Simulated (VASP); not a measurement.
Method: r2SCAN meta-GGA, VASP's PBE PAW potentials (set 64) (plane waves; VASP).

VASP ran on this input.

**POSCAR**
```
MoSe2
1
    1.6580889567     0.9572976776     6.6933988531
   -1.6580889567     0.9572976776     6.6933988531
    0.0000000000    -1.9145963884     6.6933988588
Mo Se
1 2
Direct
  0.9999791505   0.9999791505   0.9999791505
  0.7489575833   0.7489575833   0.7489575833
  0.5843632662   0.5843632662   0.5843632662
```

**KPOINTS**
```
K-points
0
Gamma
7 7 7
0 0 0
```

### INCAR
```
# general
SYSTEM  = MoSe2
PREC    = Accurate
ENCUT   = 400
LREAL   = .False.
LASPH   = .True.

# electronic loop
EDIFF   = 1E-6
NELM    = 100
ALGO    = Normal
LMAXMIX = 4
LMIXTAU = .True.

# smearing
ISMEAR  = 0
SIGMA   = 0.05

# functional
METAGGA = R2SCAN

# ions
IBRION  = 2
NSW     = 60
ISIF    = 3
EDIFFG  = -0.02

# output
LWAVE   = .False.
LCHARG  = .False.
```

POTCAR, in this order: Mo_sv Se (PBE.64 set). Program: vasp_std.

What VASP printed:

### OUTCAR
```
 ion  position               nearest neighbor table
   1  1.000  1.000  1.000-   3 2.53   3 2.53   3 2.53   2 2.53   2 2.53   2 2.53
   2  0.749  0.749  0.749-   1 2.53   1 2.53   1 2.53
   3  0.584  0.584  0.584-   1 2.53   1 2.53   1 2.53
  LATTYP: Found a trigonal (rhomboedric) cell.
 ALAT       =     6.9618435804
 COS(alpha) =     0.8865519262
 Subroutine PRICEL returns:
 Original cell was already a primitive cell.
 Subroutine GETGRP returns: Found  6 space group operations
The static configuration has the point symmetry C_3v.
The dynamic configuration has the point symmetry C_3v.
 Subroutine INISYM returns: Found  6 space group operations
 Subroutine IBZKPT returns following result:
 Found     44 irreducible k-points:

 Following reciprocal coordinates:
            Coordinates               Weight
  0.000000  0.000000  0.000000      1.000000
  0.142857  0.000000  0.000000      6.000000
  0.285714  0.000000 -0.000000      6.000000
  0.428571 -0.000000 -0.000000      6.000000
  0.142857  0.142857  0.000000      6.000000
  0.285714  0.142857 -0.000000     12.000000
  0.428571  0.142857  0.000000     12.000000
...
```

File OSZICAR:
```
       N       E                     dE             d eps       ncg     rms          rms(c)
DAV:   1     0.100111345374E+03    0.10011E+03   -0.12098E+04  1664   0.120E+03
DAV:   2    -0.608303695207E+02   -0.16094E+03   -0.15815E+03  2030   0.301E+02
DAV:   3    -0.656768860138E+02   -0.48465E+01   -0.48213E+01  1739   0.496E+01
DAV:   4    -0.657216153522E+02   -0.44729E-01   -0.44633E-01  1914   0.475E+00
DAV:   5    -0.657219353672E+02   -0.32002E-03   -0.31999E-03  1704   0.392E-01    0.205E+01
DAV:   6    -0.599200533431E+02    0.58019E+01   -0.11331E+01  1605   0.278E+01    0.517E+00
DAV:   7    -0.569776170757E+02    0.29424E+01   -0.42492E+00  1632   0.128E+01    0.352E+00
DAV:   8    -0.567618219571E+02    0.21580E+00   -0.92387E-01  1565   0.618E+00    0.147E+00
DAV:   9    -0.569170717352E+02   -0.15525E+00   -0.35992E-01  1501   0.383E+00    0.455E-01
DAV:  10    -0.569320003649E+02   -0.14929E-01   -0.71759E-02  1514   0.196E+00    0.191E-01
DAV:  11    -0.569358794833E+02   -0.38791E-02   -0.14270E-02  1496   0.899E-01    0.105E-01
DAV:  12    -0.569372228022E+02   -0.13433E-02   -0.94408E-04  1629   0.252E-01    0.571E-02
DAV:  13    -0.569399692260E+02   -0.27464E-02   -0.20138E-03  1502   0.334E-01    0.305E-02
DAV:  14    -0.569401140464E+02   -0.14482E-03   -0.54538E-04  1520   0.190E-01    0.194E-02
DAV:  15    -0.569401038195E+02    0.10227E-04   -0.11628E-04  1580   0.110E-01    0.915E-03
DAV:  16    -0.569402162776E+02   -0.11246E-03   -0.79566E-05  1496   0.722E-02    0.414E-03
DAV:  17    -0.569402236238E+02   -0.73462E-05   -0.76273E-06  1626   0.199E-02    0.191E-03
DAV:  18    -0.569402228226E+02    0.80120E-06   -0.45654E-07   748   0.703E-03
   1 F= -.56940223E+02 E0= -.56940223E+02  d E =-.569402E+02
       N       E                     dE             d eps       ncg     rms          rms(c)
DAV:   1    -0.569714113056E+02   -0.31188E-01   -0.81735E-01  1556   0.920E+00    0.171E+00
DAV:   2    -0.569516016090E+02    0.19810E-01   -0.34033E-01  1556   0.409E+00    0.624E-01
DAV:   3    -0.569380833853E+02    0.13518E-01   -0.69761E-02  1576   0.138E+00    0.233E-01
DAV:   4    -0.569386002322E+02   -0.51685E-03   -0.71577E-03  1536   0.653E-01    0.870E-02
DAV:   5    -0.569384396447E+02    0.16059E-03   -0.12351E-03  1530   0.280E-01    0.545E-02
DAV:   6    -0.569387311856E+02   -0.29154E-03   -0.68519E-04  1496   0.185E-01    0.281E-02
DAV:   7    -0.569387726054E+02   -0.41420E-04   -0.14182E-04  1496   0.999E-02    0.115E-02
DAV:   8    -0.569387900853E+02   -0.17480E-04   -0.51212E-05  1496   0.561E-02    0.535E-03
DAV:   9    -0.569388004902E+02   -0.10405E-04   -0.19717E-05  1509   0.348E-02    0.181E-03
DAV:  10    -0.569388019328E+02   -0.14426E-05   -0.11036E-06   773   0.848E-03    0.380E-04
DAV:  11    -0.569388019671E+02   -0.34226E-07   -0.14510E-07   748   0.344E-03
   2 F= -.56938802E+02 E0= -.56938802E+02  d E =0.142086E-02
       N       E                     dE             d eps       ncg     rms          rms(c)
DAV:   1    -0.569548313672E+02   -0.16029E-01   -0.35858E-01  1556   0.609E+00    0.117E+00
DAV:   2    -0.569455881856E+02    0.92432E-02   -0.13449E-01  1547   0.261E+00    0.392E-01
DAV:   3    -0.569404900232E+02    0.50982E-02   -0.27587E-02  1568   0.876E-01    0.151E-01
DAV:   4    -0.569406204101E+02   -0.13039E-03   -0.29687E-03  1561   0.430E-01    0.651E-02
DAV:   5    -0.569405610306E+02    0.59379E-04   -0.41596E-04  1528   0.175E-01    0.398E-02
DAV:   6    -0.569406849303E+02   -0.12390E-03   -0.26793E-04  1496   0.119E-01    0.181E-02
DAV:   7    -0.569407052444E+02   -0.20314E-04   -0.57944E-05  1496   0.647E-02    0.710E-03
DAV:   8    -0.569407151372E+02   -0.98928E-05   -0.18912E-05  1498   0.344E-02    0.306E-03
DAV:   9    -0.569407182288E+02   -0.30915E-05   -0.62599E-06  1517   0.195E-02    0.103E-03
DAV:  10    -0.569407186585E+02   -0.42974E-06   -0.34991E-07   748   0.483E-03
   3 F= -.56940719E+02 E0= -.56940719E+02  d E =-.495836E-03
       N       E                     dE             d eps       ncg     rms          rms(c)
DAV:   1    -0.569407201319E+02   -0.19032E-05   -0.36185E-05  1557   0.614E-02    0.115E-02
DAV:   2    -0.569407192144E+02    0.91756E-06   -0.14481E-05  1556   0.270E-02    0.408E-03
DAV:   3    -0.569407186909E+02    0.52348E-06   -0.29022E-06  1000   0.905E-03
   4 F= -.56940719E+02 E0= -.56940719E+02  d E =-.495868E-03
       N       E                     dE             d eps       ncg     rms          rms(c)
DAV:   1    -0.569437480309E+02   -0.30288E-02   -0.88077E-02  1556   0.302E+00    0.570E-01
DAV:   2    -0.569415416719E+02    0.22064E-02   -0.35226E-02  1556   0.133E+00    0.201E-01
DAV:   3    -0.569401721193E+02    0.13696E-02   -0.72070E-03  1584   0.447E-01    0.757E-02
DAV:   4    -0.569402146454E+02   -0.42526E-04   -0.75207E-04  1552   0.214E-01    0.303E-02
DAV:   5    -0.569401918464E+02    0.22799E-04   -0.12042E-04  1529   0.902E-02    0.187E-02
DAV:   6    -0.569402210711E+02   -0.29225E-04   -0.71632E-05  1496   0.606E-02    0.913E-03
DAV:   7    -0.569402240316E+02   -0.29606E-05   -0.14758E-05  1496   0.325E-02    0.367E-03
DAV:   8    -0.569402259936E+02   -0.19620E-05   -0.51527E-06  1475   0.179E-02    0.168E-03
DAV:   9    -0.569402269904E+02   -0.99679E-06   -0.17894E-06   748   0.107E-02
   5 F= -.56940227E+02 E0= -.56940227E+02  d E =-.416775E-05
       N       E                     dE             d eps       ncg     rms          rms(c)
DAV:   1    -0.569440450168E+02   -0.38190E-02   -0.84439E-02  1556   0.296E+00    0.567E-01
DAV:   2    -0.569418859630E+02    0.21591E-02   -0.32291E-02  1547   0.128E+00    0.192E-01
DAV:   3    -0.569406515711E+02    0.12344E-02   -0.66038E-03  1568   0.429E-01    0.735E-02
DAV:   4    -0.569406884674E+02   -0.36896E-04   -0.70307E-04  1552   0.209E-01    0.309E-02
DAV:   5    -0.569406770663E+02    0.11401E-04   -0.10320E-04  1529   0.860E-02    0.190E-02
DAV:   6    -0.569407088874E+02   -0.31821E-04   -0.64423E-05  1496   0.580E-02    0.884E-03
DAV:   7    -0.569407145412E+02   -0.56539E-05   -0.13731E-05  1496   0.315E-02    0.351E-03
DAV:   8    -0.569407169181E+02   -0.23769E-05   -0.46809E-06  1468   0.171E-02    0.154E-03
DAV:   9    -0.569407176816E+02   -0.76354E-06   -0.15239E-06   748   0.986E-03
   6 F= -.56940718E+02 E0= -.56940718E+02  d E =-.494859E-03
       N       E                     dE             d eps       ncg     rms          rms(c)
DAV:   1    -0.569409025824E+02   -0.18566E-03   -0.59812E-03  1576   0.721E-01    0.962E-02
DAV:   2    -0.569408060551E+02    0.96527E-04   -0.13041E-03  1576   0.266E-01    0.424E-02
DAV:   3    -0.569407678701E+02    0.38185E-04   -0.22495E-04  1589   0.805E-02    0.165E-02
DAV:   4    -0.569407649093E+02    0.29608E-05   -0.29919E-05  1515   0.415E-02    0.120E-02
DAV:   5    -0.569407626007E+02    0.23087E-05   -0.50490E-06  1501   0.190E-02    0.520E-03
DAV:   6    -0.569407630572E+02   -0.45650E-06   -0.74229E-06  1469   0.191E-02
   7 F= -.56940763E+02 E0= -.56940763E+02  d E =-.453755E-04
       N       E                     dE             d eps       ncg     rms          rms(c)
DAV:   1    -0.569409353242E+02   -0.17272E-03   -0.67929E-03  1568   0.768E-01    0.103E-01
DAV:   2    -0.569408269945E+02    0.10833E-03   -0.14710E-03  1568   0.283E-01    0.448E-02
DAV:   3    -0.569407841604E+02    0.42834E-04   -0.25237E-04  1589   0.853E-02    0.175E-02
DAV:   4    -0.569407808907E+02    0.32697E-05   -0.33637E-05  1515   0.440E-02    0.128E-02
DAV:   5    -0.569407783934E+02    0.24974E-05   -0.56127E-06  1515   0.201E-02    0.554E-03
DAV:   6    -0.569407788970E+02   -0.50364E-06   -0.83559E-06  1475   0.202E-02
   8 F= -.56940779E+02 E0= -.56940779E+02  d E =-.612154E-04
```

### OUTCAR
```
------------------------ aborting loop because EDIFF is reached ----------------------------------------
  FORCE on cell =-STRESS in cart. coord.  units (eV):
  Direction    XX          YY          ZZ          XY          YZ          ZX
  --------------------------------------------------------------------------------------
  Total       -0.0302824     -0.0302824      0.0410172      0.0000000     -0.0000000      0.0000000
  in kB       -0.7569504     -0.7569502      1.0252806      0.0000000     -0.0000001      0.0000000
  external PRESSURE =      -0.1628733 kB  Pullay stress =       0.0000000 kB
  volume of cell :       64.10
      direct lattice vectors                 reciprocal lattice vectors
     1.661123836  0.959049864  6.705629153     0.301001039  0.173783046  0.049709488
    -1.661123836  0.959049864  6.705629153    -0.301001039  0.173783046  0.049709488
    -0.000000000 -1.918100765  6.705629159     0.000000000 -0.347566092  0.049709461
 POSITION                                       TOTAL-FORCE (eV/Angst)
 -----------------------------------------------------------------------------------
     -0.00000     -0.00000      0.00047         0.000000      0.000000     -0.017927
     -0.00000     -0.00000     15.06512         0.000000      0.000000     -0.001273
     -0.00000     -0.00000     11.75626        -0.000000     -0.000000      0.019200
 -----------------------------------------------------------------------------------
    total drift:                                0.000000      0.000003     -0.000181
  FREE ENERGIE OF THE ION-ELECTRON SYSTEM (eV)
  ---------------------------------------------------
  free  energy   TOTEN  =       -56.9407788970 eV

  energy  without entropy=      -56.9407788970  energy(sigma->0) =      -56.94077890

 reached required accuracy - stopping structural energy minimisation
```
(Selected blocks of OUTCAR.)

**CONTCAR**
```
MoSe2
   1.00000000000000
     1.6611238358946510    0.9590498641768506    6.7056291532983856
    -1.6611238358946510    0.9590498641768506    6.7056291532983856
    -0.0000000000000000   -1.9181007654070126    6.7056291592893320
  Mo              Se
     1     2
Direct
     0.0000232030930365    0.0000232030930365    0.0000232030930953
     0.7488790913778398    0.7488790913778398    0.7488790913780019
     0.5843977055291250    0.5843977055291250    0.5843977055289040
```

The structure was generated: MoSe2 was put into the 3R-MoS2 type (R3m), which need not be its known phase. This run relaxes it. Symmetry was kept, so distortions that lower it aren't found. The start is the result of an earlier pass.
